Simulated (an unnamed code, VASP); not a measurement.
# GeCl2 in two plane-wave programs, part 2 of 2

Aim: how closely do two programs agree when they are given the same cell, functional and k mesh? The cell is generated by rule, not measured, and may not be a known phase. The cell is taken from a series of runs on this material, whose earlier steps may have relaxed, scaled, displaced or heated it; both programs get it as it stands.

VASP 6.6.1 and the unnamed code.

So far. Step 3 (unnamed code: single point, PBEsol, pair 1): The run ends at a pressure of 6.70 GPa, with forces up to 0.95 eV/Å. Step 5 (VASP: single point, PBEsol, pair 2): The run ends at a pressure of 0.28 GPa, with forces up to 0.19 eV/Å.

The structure was built from a prototype and need not be the compound's stable phase.

## Step 6: unnamed code: single point, PBEsol, pair 2

Level of this step: the unnamed code beside VASP: Kohn-Sham DFT, plane waves, PBEsol (unnamed code).

The same cell, functional, mesh and smearing now go to the unnamed code, which takes its cutoff from its data sets.

The cell is taken from a series of runs on this material, whose earlier steps may have relaxed, scaled, displaced or heated it; both programs get it as it stands.

Input file input.yaml:

```yaml
crystal:
  lattice:
    - [0.0, -3.2449479433, -3.2449479433]
    - [0.0, 3.2449479433, -3.2449479433]
    - [6.4898958866, 0.0, 0.0]
  atoms:
    - { symbol: Ge, position: [0.4694925925, 0.5, 0.5] }
    - { symbol: Ge, position: [0.0305074075, 0.0, 0.0] }
    - { symbol: Cl, position: [0.0060721239, 0.5, 0.75] }
    - { symbol: Cl, position: [0.4939278761, 0.0, 0.25] }
    - { symbol: Cl, position: [0.0060721239, 0.5, 0.25] }
    - { symbol: Cl, position: [0.4939278761, 0.0, 0.75] }
kpoints:
  mp_grid: { grid: [6, 6, 4] }
hamiltonian:
  xc: pbesol
scf:
  occupations: { method: gaussian, width: 0.02 }
output:
  forces: true
  stress: true
  eigenvalues: true
```

Command:

```console
> dft run input.yaml --threads 4 --pin off --max-ram 7168MiB --backend cpu --events-out ev --progress --plain --runs-dir out
```

Numbers of over 12 decimals in the logs are rounded to 6 here.

Log:

```text
[...]
Crystal: 6 atoms, lattice volume = 136.673 Å³
Basis set: ecut = 420 eV, 2701 PW (Γ), exchange–correlation on 64×64×90 points (8 copies of the dense FFT grid, shifted against one another)
Bands: 34, of which v1, the nominal top of the filled ones, is band 28 counted from 1 (27 counted from 0)
Symmetry: 8 space group operations
[...]
k-points: 48 of 144
[...]
k-point 0: bands = [... 24 lower, 3.0261, 3.6793, 3.6891, 4.0234, 6.9756, 7.0795, 7.1129, 7.3032, ... 1 higher]
  k-point 1: bands = [... 24 lower, 3.0615, 3.5521, 3.5654, 3.5682, 6.9360, 7.0922, 7.3845, 7.4898, ... 1 higher]
  k-point 2: bands = [... 24 lower, 3.2685, 3.2685, 3.2951, 3.2951, 6.8401, 6.8401, 8.3511, 8.3511, ... 1 higher]
  k-point 47: bands = [... 24 lower, 3.8014, 3.8014, 3.8911, 3.8911, 8.6389, 8.6389, 8.8524, 8.8524, ... 1 higher]
[key lines of the parts left out:]
SCF converged after 7 iterations
Free energy (F): -12754.119119 eV
Fermi energy:    5.566865 eV
P = ⅓ Tr σ = 0.3548 GPa (3.548 kbar)
```

Run time: 2.7 s. Hardware: 4 threads of Arm Neoverse V2, shared host; peak memory 0.52 GiB.

The run ends at a pressure of 0.35 GPa, with forces up to 0.19 eV/Å.

## Step 7: Side by side

The two programs side by side:

```
              quantity  unnamed  VASP  difference
        pressure (GPa)    0.35   0.28       +0.07
gap on the k mesh (eV)   2.440  2.444      -0.005
```

Forces (eV/Å; atoms numbered as in POSCAR):

```
atom         unnamed x, y, z            VASP x, y, z
 Ge1     0.000, 0.136, 0.136     0.000, 0.136, 0.136
 Ge2   0.000, -0.136, -0.136   0.000, -0.136, -0.136
 Cl3  -0.001, -0.002, -0.002  -0.002, -0.001, -0.001
 Cl4    -0.001, 0.002, 0.002    -0.002, 0.001, 0.001
 Cl5   0.001, -0.002, -0.002   0.002, -0.001, -0.001
 Cl6     0.001, 0.002, 0.002     0.002, 0.001, 0.001
```

The forces differ by 0.7 meV/Å r.m.s., which is 1.0 % of the r.m.s. force of 0.064 eV/Å (both taken over all components). A gap on the mesh is an upper bound, since the band edges may lie between its points.

## Step 8: unnamed code: single point, PBEsol, pair 3

With cell and atoms fixed, the geometry can't cause a difference; cores, projectors, grids and the points listed under the comparison can.

The cell is taken from a series of runs on this material, whose earlier steps may have relaxed, scaled, displaced or heated it; both programs get it as it stands.

input.yaml, the sections that differ from step 6:

```yaml
crystal:
  lattice:
    - [0.0, -3.2449479433, -3.2449479433]
    - [0.0, 3.2449479433, -3.2449479433]
    - [6.4898958866, 0.0, 0.0]
  atoms:
    - { symbol: Ge, position: [0.4520597881, 0.5, 0.5] }
    - { symbol: Ge, position: [0.0479402119, 0.0, 0.0] }
    - { symbol: Cl, position: [0.0095419089, 0.5, 0.75] }
    - { symbol: Cl, position: [0.4904580911, 0.0, 0.25] }
    - { symbol: Cl, position: [0.0095419089, 0.5, 0.25] }
    - { symbol: Cl, position: [0.4904580911, 0.0, 0.75] }
# kpoints, hamiltonian, scf, output: as in step 6
```

Log:

```text
[...]
Crystal: 6 atoms, lattice volume = 136.673 Å³
Basis set: ecut = 420 eV, 2701 PW (Γ), exchange–correlation on 64×64×90 points (8 copies of the dense FFT grid, shifted against one another)
Bands: 34, of which v1, the nominal top of the filled ones, is band 28 counted from 1 (27 counted from 0)
Symmetry: 8 space group operations
[...]
k-points: 48 of 144
[...]
k-point 0: bands = [... 24 lower, 3.1075, 3.6692, 3.6842, 3.9754, 6.9092, 7.1627, 7.2433, 7.4452, ... 1 higher]
  k-point 1: bands = [... 24 lower, 3.1150, 3.5061, 3.5489, 3.5613, 7.0649, 7.2229, 7.3279, 7.5851, ... 1 higher]
  k-point 2: bands = [... 24 lower, 3.2307, 3.2307, 3.2966, 3.2966, 6.9694, 6.9694, 8.3187, 8.3187, ... 1 higher]
  k-point 47: bands = [... 24 lower, 3.7763, 3.7763, 3.8654, 3.8654, 8.5612, 8.5612, 8.9910, 8.9910, ... 1 higher]
[key lines of the parts left out:]
SCF converged after 7 iterations
Free energy (F): -12754.152573 eV
Fermi energy:    5.575112 eV
P = ⅓ Tr σ = 0.8992 GPa (8.992 kbar)
```

Run time: 2.6 s. Hardware: 4 threads of Arm Neoverse V2, shared host; peak memory 0.52 GiB.

The run ends at a pressure of 0.90 GPa, with forces up to 0.22 eV/Å.

## Step 9: VASP: single point, PBEsol, pair 3

The same cell, functional, mesh and smearing now go to VASP, with its own data sets.

Input file INCAR:

```
SYSTEM = GeCl2
PREC = Accurate
ENCUT = 500
EDIFF = 1E-06
NELM = 120
ISMEAR = 0
SIGMA = 0.02
LREAL = .FALSE.
ALGO = Normal
GGA = PS
NBANDS = 34
LORBIT = 11
LWAVE = .FALSE.
LCHARG = .FALSE.
ISIF = 2
LASPH = .TRUE.
GGA_COMPAT = .FALSE.
EFERMI = MIDGAP
KPAR = 2
```

Input file POSCAR:

```
GeCl2
1.0
    0.0000000000     -3.2449479433     -3.2449479433
    0.0000000000      3.2449479433     -3.2449479433
    6.4898958866      0.0000000000      0.0000000000
Ge Cl
2 4
Direct
    0.4520597881      0.5000000000      0.5000000000
    0.0479402119      0.0000000000      0.0000000000
    0.0095419089      0.5000000000      0.7500000000
    0.4904580911      0.0000000000      0.2500000000
    0.0095419089      0.5000000000      0.2500000000
    0.4904580911      0.0000000000      0.7500000000
```

Input file KPOINTS:

```
Automatic mesh
0
Gamma
6 6 4
0 0 0
```

PAW data sets: Ge_d and Cl (PBE family, release 64).

Command:

```console
> mpirun -np 2 vasp_std
```

Log:

```text
[... set-up lines as in an earlier step ...]
 entering main loop
       N       E                     dE             d eps       ncg     rms          rms(c)
DAV:   1     0.586575892546E+03    0.58658E+03   -0.25147E+04  4048   0.307E+03
DAV:   2     0.888995876567E+02   -0.49768E+03   -0.48377E+03  3464   0.772E+02
DAV:   3    -0.158604879232E+02   -0.10476E+03   -0.10187E+03  4046   0.199E+02
DAV:   4    -0.223775368366E+02   -0.65170E+01   -0.64692E+01  3632   0.591E+01
[...]
DAV:  12    -0.217660235849E+02   -0.96647E-05   -0.16394E-05  3926   0.279E-02    0.808E-03
DAV:  13    -0.217660289259E+02   -0.53410E-05   -0.10554E-05  3038   0.235E-02    0.190E-03
DAV:  14    -0.217660289051E+02    0.20779E-07   -0.61715E-07  2326   0.715E-03
   1 F= -.21766029E+02 E0= -.21766029E+02  d E =0.000000E+00
```

OUTCAR, selected parts (step 9):

```text
  Total        0.2681734      0.9345010      0.9345010      0.0000000      0.0861961      0.0000000
  in kB        3.1437147     10.9548685     10.9548685      0.0000000      1.0104499      0.0000000
  external PRESSURE =       8.3511506 kB  Pullay stress =       0.0000000 kB

 POSITION                                       TOTAL-FORCE (eV/Angst)
 -----------------------------------------------------------------------------------
      3.24495      0.15556     -3.08938         0.000000      0.156328      0.156328
      0.00000     -0.15556     -0.15556         0.000000     -0.156328     -0.156328
      4.86742      1.59151     -1.65344         0.003050      0.027683      0.027683
      1.62247     -1.59151     -1.59151         0.003050     -0.027683     -0.027683
      1.62247      1.59151     -1.65344        -0.003050      0.027683      0.027683
      4.86742     -1.59151     -1.59151        -0.003050     -0.027683     -0.027683
 -----------------------------------------------------------------------------------
    total drift:                               -0.000000     -0.000000      0.000000

  FREE ENERGIE OF THE ION-ELECTRON SYSTEM (eV)
  ---------------------------------------------------
  free  energy   TOTEN  =       -21.7660289051 eV

  energy  without entropy=      -21.7660289051  energy(sigma->0) =      -21.76602891

[... 2 parts as in an earlier step ...]

[... 1 further part left out ...]
[key lines of the parts left out:]
E-fermi :   3.5031
```

The run ends at a pressure of 0.84 GPa, with forces up to 0.22 eV/Å.

## Step 10: Side by side

The two programs side by side:

```
              quantity  unnamed  VASP  difference
        pressure (GPa)    0.90   0.84       +0.06
gap on the k mesh (eV)   2.436  2.440      -0.004
```

Forces (eV/Å; atoms numbered as in POSCAR):

```
atom         unnamed x, y, z            VASP x, y, z
 Ge1     0.000, 0.157, 0.157     0.000, 0.156, 0.156
 Ge2   0.000, -0.157, -0.157   0.000, -0.156, -0.156
 Cl3     0.004, 0.026, 0.026     0.003, 0.028, 0.028
 Cl4   0.004, -0.026, -0.026   0.003, -0.028, -0.028
 Cl5    -0.004, 0.026, 0.026    -0.003, 0.028, 0.028
 Cl6  -0.004, -0.026, -0.026  -0.003, -0.028, -0.028
```

The forces differ by 0.9 meV/Å r.m.s., which is 1.2 % of the r.m.s. force of 0.076 eV/Å (both taken over all components). A gap on the mesh is an upper bound, since the band edges may lie between its points.

## Step 11: Results

```
r.m.s. force difference (single point, PBEsol, pair 1) : 0.88 % of the r.m.s. force
r.m.s. force difference (single point, PBEsol, pair 2) : 0.66 meV/Å
r.m.s. force difference (single point, PBEsol, pair 3) : 0.9 meV/Å
```

In words: The r.m.s. force difference is 0.88 % of the r.m.s. force (single point, PBEsol, pair 1), within the 3 % picked in this series as the mark of a large difference. 5 further pairs of this series are not shown here. How closely two codes agree says nothing of how well the functional describes the real material.

[Lines on the potential files, build, host, timing and source positions are cut from VASP's logs without a mark.]

[Logs are printed without paths, hosts, clocks, repeated set-up lines and the standing remarks that a program may print on its own settings, such as how far it seeks lower states.]

[Hosts, paths, dates, database ids (printed as entryN), source tags and the programs' standing remarks are cut or masked in the printed files.]

[VASP runs that did not converge can be left out without a line of their own.]
